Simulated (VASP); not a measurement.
Level of theory: PBE GGA, VASP's PBE PAW potentials (set 64) (plane waves; VASP 6.6.1).

A VASP calculation is set up with these files.

**INCAR**
```
! general
SYSTEM   =  PtAs2
PREC     =  Accurate
ENCUT    =  400
LREAL    =  F
LASPH    =  T
NBANDS   =  144

! electronic loop
EDIFF    =  1E-7
NELM     =  100
ALGO     =  Normal
LMAXMIX  =  6

! smearing
ISMEAR   =  0
SIGMA    =  0.01

! functional
GGA      =  PE

! output
LWAVE    =  F
LCHARG   =  F
NEDOS    =  1001

! other
LOPTICS  =  T
CSHIFT   =  0.1
```

**POSCAR**
```
PtAs2
1
    6.0577985049    -0.0000000000     0.0000000000
   -0.0000000000     6.0577985049    -0.0000000000
    0.0000000000    -0.0000000000     6.0577985049
As Pt
8 4
Direct
  0.6166694850   0.8833305150   0.1166694850
  0.1166694850   0.6166694850   0.8833305150
  0.6166694850   0.6166694850   0.6166694850
  0.3833305150   0.3833305150   0.3833305150
  0.8833305150   0.1166694850   0.6166694850
  0.8833305150   0.3833305150   0.1166694850
  0.1166694850   0.8833305150   0.3833305150
  0.3833305150   0.1166694850   0.8833305150
  0.0000000000   0.5000000000   0.5000000000
  0.5000000000   0.0000000000   0.5000000000
  0.0000000000   0.0000000000   0.0000000000
  0.5000000000   0.5000000000   0.0000000000
```

File KPOINTS:
```
kpoints
0
gamma
 9 9 9
```

POTCAR, in this order: As Pt (PBE.64 set). Program: vasp_std.

The resulting files:

**OUTCAR**
```
 ion  position               nearest neighbor table
   1  0.617  0.883  0.117-   8 2.45  10 2.53  11 2.53  12 2.53
   2  0.117  0.617  0.883-   6 2.45   9 2.53  11 2.53  12 2.53
   3  0.617  0.617  0.617-   4 2.45   9 2.53  10 2.53  12 2.53
   4  0.383  0.383  0.383-   3 2.45   9 2.53  10 2.53  12 2.53
   5  0.883  0.117  0.617-   7 2.45   9 2.53  10 2.53  11 2.53
   6  0.883  0.383  0.117-   2 2.45   9 2.53  11 2.53  12 2.53
   7  0.117  0.883  0.383-   5 2.45   9 2.53  10 2.53  11 2.53
   8  0.383  0.117  0.883-   1 2.45  10 2.53  11 2.53  12 2.53
   9  0.000  0.500  0.500-   2 2.53   3 2.53   4 2.53   5 2.53   6 2.53   7 2.53
  10  0.500  0.000  0.500-   1 2.53   3 2.53   4 2.53   5 2.53   7 2.53   8 2.53
  11  0.000  0.000  0.000-   1 2.53   2 2.53   5 2.53   6 2.53   7 2.53   8 2.53
  12  0.500  0.500  0.000-   1 2.53   2 2.53   3 2.53   4 2.53   6 2.53   8 2.53
  LATTYP: Found a simple cubic cell.
 ALAT       =     6.0577985049
 Subroutine PRICEL returns:
 Original cell was already a primitive cell.
 Subroutine GETGRP returns: Found 24 space group operations
The static configuration has the point symmetry S_6 .
 The point group associated with its full space group is T_h .
The dynamic configuration has the point symmetry S_6 .
 Subroutine INISYM returns: Found 24 space group operations
 Subroutine IBZKPT returns following result:
 Found     45 irreducible k-points:

 Following reciprocal coordinates:
            Coordinates               Weight
  0.000000  0.000000  0.000000      1.000000
  0.111111  0.000000  0.000000      6.000000
  0.222222  0.000000  0.000000      6.000000
  0.333333  0.000000  0.000000      6.000000
  0.444444  0.000000  0.000000      6.000000
  0.111111  0.111111  0.000000     12.000000
  0.222222  0.111111  0.000000     12.000000
 -0.111111  0.222222  0.000000     12.000000
  0.333333  0.111111  0.000000     12.000000
 -0.111111  0.333333  0.000000     12.000000
  0.444444  0.111111  0.000000     12.000000
 -0.111111  0.444444  0.000000     12.000000
  0.222222  0.222222  0.000000     12.000000
  0.333333  0.222222  0.000000     12.000000
 -0.222222  0.333333  0.000000     12.000000
  0.444444  0.222222  0.000000     12.000000
 -0.222222  0.444444  0.000000     12.000000
  0.333333  0.333333  0.000000     12.000000
  0.444444  0.333333  0.000000     12.000000
 -0.333333  0.444444  0.000000     12.000000
  0.444444  0.444444  0.000000     12.000000
  0.111111  0.111111  0.111111      8.000000
  0.222222  0.111111  0.111111     24.000000
  0.333333  0.111111  0.111111     24.000000
  0.444444  0.111111  0.111111     24.000000
  0.222222  0.222222  0.111111     24.000000
  0.333333  0.222222  0.111111     24.000000
 -0.222222  0.333333  0.111111     24.000000
  0.444444  0.222222  0.111111     24.000000
 -0.222222  0.444444  0.111111     24.000000
  0.333333  0.333333  0.111111     24.000000
  0.444444  0.333333  0.111111     24.000000
 -0.333333  0.444444  0.111111     24.000000
  0.444444  0.444444  0.111111     24.000000
  0.222222  0.222222  0.222222      8.000000
  0.333333  0.222222  0.222222     24.000000
  0.444444  0.222222  0.222222     24.000000
  0.333333  0.333333  0.222222     24.000000
  0.444444  0.333333  0.222222     24.000000
 -0.333333  0.444444  0.222222     24.000000
   k-points           NKPTS =     45   k-points in BZ     NKDIM =     45   number of bands    NBANDS=    144
   number of dos      NEDOS =   1001   number of ions     NIONS =     12
   total plane-waves  NPLWV =  64000
   dimension x,y,z NGX =    40 NGY =   40 NGZ =   40
   dimension x,y,z NGXF=    80 NGYF=   80 NGZF=   80
   ions per type =               8   4
   PREC   = accura    normal or accurate (medium, high low for compatibility)
   ISTART =      0    job   : 0-new  1-cont  2-samecut
...
```

### OSZICAR
```
       N       E                     dE             d eps       ncg     rms          rms(c)
DAV:   1     0.352642747452E+03    0.35264E+03   -0.24620E+04 12968   0.399E+02
DAV:   2    -0.516507502517E+02   -0.40429E+03   -0.36145E+03 15576   0.121E+02
DAV:   3    -0.710100815287E+02   -0.19359E+02   -0.19000E+02 15208   0.258E+01
DAV:   4    -0.711410226319E+02   -0.13094E+00   -0.13089E+00 15072   0.204E+00
DAV:   5    -0.711427901554E+02   -0.17675E-02   -0.17675E-02 15432   0.241E-01    0.209E+01
DAV:   6    -0.687568553260E+02    0.23859E+01   -0.27077E+00 14192   0.842E+00    0.930E+00
DAV:   7    -0.681004325913E+02    0.65642E+00   -0.52695E-01 13968   0.317E+00    0.514E+00
DAV:   8    -0.679970423649E+02    0.10339E+00   -0.10930E-01 14664   0.797E-01    0.927E-01
DAV:   9    -0.679940168258E+02    0.30255E-02   -0.57154E-03 16256   0.204E-01    0.340E-01
DAV:  10    -0.679944558459E+02   -0.43902E-03   -0.11290E-03 14408   0.587E-02    0.463E-02
DAV:  11    -0.679944542453E+02    0.16007E-05   -0.21137E-05 15944   0.133E-02    0.207E-02
DAV:  12    -0.679944555809E+02   -0.13357E-05   -0.66377E-06 14416   0.515E-03    0.269E-03
DAV:  13    -0.679944554244E+02    0.15653E-06   -0.41561E-07 16072   0.112E-03    0.128E-03
DAV:  14    -0.679944556617E+02   -0.23728E-06   -0.61504E-08 12032   0.529E-04    0.672E-04
DAV:  15    -0.679944558250E+02   -0.16335E-06   -0.40973E-09  7680   0.153E-04    0.104E-04
DAV:  16    -0.679944558467E+02   -0.21653E-07   -0.24808E-10  7560   0.327E-05
   1 F= -.67994456E+02 E0= -.67994456E+02  d E =-.200689E-14
 imaginary and real dielectric function
```

File OUTCAR:
```
------------------------ aborting loop because EDIFF is reached ----------------------------------------
  FORCE on cell =-STRESS in cart. coord.  units (eV):
  Direction    XX          YY          ZZ          XY          YZ          ZX
  --------------------------------------------------------------------------------------
  Total        0.0564944      0.0564944      0.0564944      0.0000000     -0.0000000     -0.0000000
  in kB        0.4071660      0.4071660      0.4071660      0.0000000     -0.0000000     -0.0000000
  external PRESSURE =       0.4071660 kB  Pullay stress =       0.0000000 kB
  volume of cell :      222.30
      direct lattice vectors                 reciprocal lattice vectors
     6.057798505  0.000000000  0.000000000     0.165076471  0.000000000  0.000000000
     0.000000000  6.057798505  0.000000000     0.000000000  0.165076471  0.000000000
     0.000000000  0.000000000  6.057798505     0.000000000  0.000000000  0.165076471
  FREE ENERGIE OF THE ION-ELECTRON SYSTEM (eV)
  ---------------------------------------------------
  free  energy   TOTEN  =       -67.9944558467 eV

  energy  without entropy=      -67.9944558467  energy(sigma->0) =      -67.99445585

 plasma frequency squared (from intraband transitions) (eV^2)
  --------------------------------------------------------------------------------------
       0.000       0.000      -0.000
       0.000       0.000       0.000
      -0.000       0.000       0.000

 plasma frequency squared (from interband transitions, int dw w eps(2)(w)) (eV^2)
  --------------------------------------------------------------------------------------
     467.119       0.000       0.000      -0.000       0.000      -0.000
       0.000       0.000     467.119       0.000      -0.000       0.000
       0.000       0.000      -0.000      -0.000     467.119       0.000
```
(Selected blocks of OUTCAR.)

The dielectric response may not be converged in the k-mesh; for small gaps it tends to come out too large.

The compound is PtAs2 in the pyrite structure. It was relaxed first.
